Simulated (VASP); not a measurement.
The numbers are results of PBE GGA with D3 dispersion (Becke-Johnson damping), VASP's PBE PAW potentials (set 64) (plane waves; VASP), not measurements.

VASP input:

File KPOINTS:
```
Automatic mesh
0
Gamma
6 6 6
0 0 0
```

### POSCAR
```
Mg2Ge
1.0
  0.0000000000   3.1535098786   3.1535098786
  3.1535098786   0.0000000000   3.1535098786
  3.1535098786   3.1535098786   0.0000000000
Mg Ge
2 1
direct
  0.2500000000   0.2500000000   0.2500000000
  0.7500000000   0.7500000000   0.7500000000
  0.0000000000   1.0000000000   1.0000000000
```

### INCAR
```
! general
SYSTEM =Mg2Ge
PREC   =Accurate
ENCUT  =520
LREAL  =.False.
LASPH  =.True.

! electronic loop
EDIFF  =1E-6
NELM   =100
ALGO   =Normal
LMAXMIX=4

! smearing
ISMEAR =0
SIGMA  =0.05

! functional
GGA    =PE
IVDW   =12

! ions
IBRION =2
NSW    =60
ISIF   =3
EDIFFG =-0.02

! output
LWAVE  =.False.
LCHARG =.False.
```

POTCAR, in this order: Mg Ge_d (PBE.64 set). Program: vasp_std.

Output

OUTCAR:
```
 ion  position               nearest neighbor table
   1  0.250  0.250  0.250-   3 2.73   3 2.73   3 2.73   3 2.73   2 3.15   2 3.15   2 3.15   2 3.15
                             2 3.15   2 3.15
   2  0.750  0.750  0.750-   3 2.73   3 2.73   3 2.73   3 2.73   1 3.15   1 3.15   1 3.15   1 3.15
                             1 3.15   1 3.15
   3  0.000  0.000  0.000-   2 2.73   2 2.73   2 2.73   1 2.73   2 2.73   1 2.73   1 2.73   1 2.73
  LATTYP: Found a face centered cubic cell.
 ALAT       =     6.3070197572
 Subroutine PRICEL returns:
 Original cell was already a primitive cell.
 Subroutine GETGRP returns: Found 48 space group operations
The static configuration has the point symmetry O_h .
The dynamic configuration has the point symmetry O_h .
 Subroutine INISYM returns: Found 48 space group operations
 Subroutine IBZKPT returns following result:
 Found     16 irreducible k-points:

 Following reciprocal coordinates:
            Coordinates               Weight
  0.000000  0.000000  0.000000      1.000000
  0.166667  0.000000  0.000000      8.000000
  0.333333  0.000000  0.000000      8.000000
  0.500000  0.000000  0.000000      4.000000
  0.166667  0.166667  0.000000      6.000000
  0.333333  0.166667  0.000000     24.000000
  0.500000  0.166667  0.000000     24.000000
 -0.333333  0.166667  0.000000     24.000000
 -0.166667  0.166667  0.000000     12.000000
  0.333333  0.333333  0.000000      6.000000
  0.500000  0.333333  0.000000     24.000000
 -0.333333  0.333333  0.000000     12.000000
  0.500000  0.500000  0.000000      3.000000
  0.500000  0.333333  0.166667     24.000000
 -0.333333  0.333333  0.166667     24.000000
 -0.333333  0.500000  0.166667     12.000000
   k-points           NKPTS =     16   k-points in BZ     NKDIM =     16   number of bands    NBANDS=     13
   number of dos      NEDOS =    301   number of ions     NIONS =      3
   total plane-waves  NPLWV =  46656
   dimension x,y,z NGX =    36 NGY =   36 NGZ =   36
   dimension x,y,z NGXF=    72 NGYF=   72 NGZF=   72
   ions per type =               2   1
   PREC   = accura    normal or accurate (medium, high low for compatibility)
   ISTART =      0    job   : 0-new  1-cont  2-samecut
   ICHARG =      2    charge: 1-file 2-atom 10-const
   ISPIN  =      1    spin polarized calculation?
   LNONCOLLINEAR =      F non collinear calculations
   LSORBIT =      F    spin-orbit coupling
   INIWAV =      1    electr: 0-lowe 1-rand  2-diag
   ENCUT  =  520.0 eV  38.22 Ry    6.18 a.u.   8.29  8.29  8.29*2*pi/ulx,y,z
   NELM   =    100;   NELMIN=  2; NELMDL= -5     # of ELM steps
   EDIFF  = 0.1E-05   stopping-criterion for ELM
   LREAL  =      F    real-space projection
   NLSPLINE    = F    spline interpolate recip. space projectors
   LMAXMIX     =    4 max onsite mixed and CHGCAR
   VOSKOWN=      0    Vosko Wilk Nusair interpolation
   EDIFFG = -.2E-01   stopping-criterion for IOM
   NSW    =     60    number of steps for IOM
   NBLOCK =      1;   KBLOCK =     60    inner block; outer block
   IBRION =      2    ionic relax: 0-MD 1-quasi-New 2-CG
   NFREE  =      1    steps in history (QN), initial steepest desc. (CG)
   ISIF   =      3    stress and relaxation
   ISYM   =      2    0-nonsym 1-usesym 2-fastsym
   TEIN   =    0.0    initial temperature
   TEBEG  =    0.0;   TEEND  =   0.0 temperature during run
   SMASS  =  -3.00    Nose mass-parameter (am)
   PSTRESS=    0.0 pullay stress
   NELECT =      18.0000    total number of electrons
   EFERMI =   0.00;   METHOD = LEGACY
   ISMEAR =     0;   SIGMA  =   0.05  broadening in eV -4-tet -1-fermi 0-gaus
   IALGO  =     38    algorithm
   LDIAG  =      T    sub-space diagonalisation (order eigenvalues)
   IMIX   =      4    mixing-type and parameters
     AMIX     =   0.40;   BMIX     =  1.00
     AMIX_MAG =   1.60;   BMIX_MAG =  1.00
     AMIN     =   0.10
...
```

### OSZICAR
```
       N       E                     dE             d eps       ncg     rms          rms(c)
DAV:   1     0.823968874291E+02    0.82397E+02   -0.92346E+03   446   0.231E+03
DAV:   2     0.134931246921E+01   -0.81048E+02   -0.78812E+02   446   0.447E+02
DAV:   3    -0.853114549514E+01   -0.98805E+01   -0.98286E+01   506   0.101E+02
DAV:   4    -0.878962634197E+01   -0.25848E+00   -0.25840E+00   476   0.169E+01
DAV:   5    -0.879554388599E+01   -0.59175E-02   -0.59173E-02   524   0.284E+00    0.333E+00
DAV:   6    -0.839416807705E+01    0.40138E+00   -0.55178E-01   501   0.431E+00    0.177E+00
DAV:   7    -0.830836188153E+01    0.85806E-01   -0.29929E-01   496   0.382E+00    0.536E-01
DAV:   8    -0.830917776860E+01   -0.81589E-03   -0.18049E-02   511   0.233E+00    0.128E-01
DAV:   9    -0.830911689075E+01    0.60878E-04   -0.15367E-03   501   0.716E-01    0.335E-02
DAV:  10    -0.830912255891E+01   -0.56682E-05   -0.16488E-04   441   0.108E-01    0.124E-02
DAV:  11    -0.830912600167E+01   -0.34428E-05   -0.20735E-05   491   0.629E-02    0.582E-03
DAV:  12    -0.830912566913E+01    0.33254E-06   -0.57964E-06   496   0.251E-02
   1 F= -.92385005E+01 E0= -.92383726E+01  d E =-.923850E+01
       N       E                     dE             d eps       ncg     rms          rms(c)
DAV:   1    -0.831722200846E+01   -0.80960E-02   -0.46822E-02   516   0.413E+00    0.327E-01
DAV:   2    -0.831462382956E+01    0.25982E-02   -0.44208E-03   496   0.120E+00    0.165E-01
DAV:   3    -0.831392702107E+01    0.69681E-03   -0.90117E-04   506   0.473E-01    0.505E-02
DAV:   4    -0.831384532518E+01    0.81696E-04   -0.67309E-05   491   0.136E-01    0.180E-02
DAV:   5    -0.831384238292E+01    0.29423E-05   -0.19223E-06   426   0.147E-02    0.635E-03
DAV:   6    -0.831384214054E+01    0.24238E-06   -0.28651E-07   238   0.105E-02
   2 F= -.92387181E+01 E0= -.92386016E+01  d E =-.217639E-03
```

### OUTCAR
```
------------------------ aborting loop because EDIFF is reached ----------------------------------------
 Edisp (eV)   -0.92488
  FORCE on cell =-STRESS in cart. coord.  units (eV):
  Direction    XX          YY          ZZ          XY          YZ          ZX
  --------------------------------------------------------------------------------------
  Total       0.00632     0.00632     0.00632     0.00000     0.00000    -0.00000
  in kB       0.16080     0.16080     0.16080     0.00000     0.00000    -0.00000
  external pressure =        0.16 kB  Pullay stress =        0.00 kB
  volume of cell :       63.01
      direct lattice vectors                 reciprocal lattice vectors
    -0.000000000  3.158276402  3.158276402    -0.158314199  0.158314199  0.158314199
     3.158276402  0.000000000  3.158276402     0.158314199 -0.158314199  0.158314199
     3.158276402  3.158276402 -0.000000000     0.158314199  0.158314199 -0.158314199
  FREE ENERGIE OF THE ION-ELECTRON SYSTEM (eV)
  ---------------------------------------------------
  free  energy   TOTEN  =        -9.2387181414 eV

  energy  without entropy=       -9.2384850735  energy(sigma->0) =       -9.23860161

 reached required accuracy - stopping structural energy minimisation
```
(Selected blocks of OUTCAR.)

**CONTCAR**
```
Mg2Ge
   1.00000000000000
    -0.0000000000000000    3.1582764018546117    3.1582764018546117
     3.1582764018546117    0.0000000000000000    3.1582764018546117
     3.1582764018546117    3.1582764018546117   -0.0000000000000000
  Mg              Ge
     2     1
Direct
     0.2500000000000000    0.2500000000000000    0.2500000000000000
     0.7500000000000000    0.7500000000000000    0.7500000000000000
     0.0000000000000000    0.0000000000000000    0.0000000000000000
```

The compound is Mg2Ge in the antifluorite structure. This run relaxes it. Symmetry was kept, so distortions that lower it aren't found. The start is the result of an earlier pass.
